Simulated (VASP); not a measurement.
Elastic constants (GPa) of a crystal from PBEsol GGA, VASP's PBE PAW potentials (set 64) (VASP):

```
       xx     yy     zz    yz    xz    xy
--  -----  -----  -----  ----  ----  ----
xx  596.0  109.5  109.5   0.0   0.0   0.0
yy  109.5  596.0  109.5   0.0   0.0   0.0
zz  109.5  109.5  596.0   0.0   0.0   0.0
yz    0.0    0.0    0.0  73.5   0.0   0.0
xz    0.0    0.0    0.0   0.0  73.5   0.0
xy    0.0    0.0    0.0   0.0   0.0  73.5
```

Task: Work out the Voigt, Reuss and Hill moduli, Young's modulus and Poisson's ratio.

Result: All eigenvalues are positive (smallest 73.5 GPa), so the crystal is stable against small uniform strains; phonons away from the zone centre can still be unstable, as they are in cubic HfO₂ at low temperature. K_V = (C11+C22+C33+2(C12+C13+C23))/9 = (1788.0 + 2×328.5)/9 = 271.7 GPa; G_V = (1788.0 − 328.5 + 3×220.5)/15 = 141.4 GPa. From the compliances, K_R = 271.7 GPa and G_R = 102.0 GPa. Hill: K = 271.7 GPa, G = 121.7 GPa, E = 9KG/(3K+G) = 317.6 GPa, ν = (3K−2G)/(2(3K+G)) = 0.305. K/G = 2.23, above Pugh's 1.75; universal anisotropy A^U = 1.93.

Task: With a density of 11.05 g/cm³, what are the mean sound speeds?

Result: v_l = √((K+4G/3)/ρ) = 6.27 km/s and v_t = √(G/ρ) = 3.32 km/s. The crystal is HfO₂ (space group Fm-3m), cubic.

The structure comes from a computed database's HfO2 entry (Fm-3m); how it stands against other phases isn't given here. It was relaxed first.
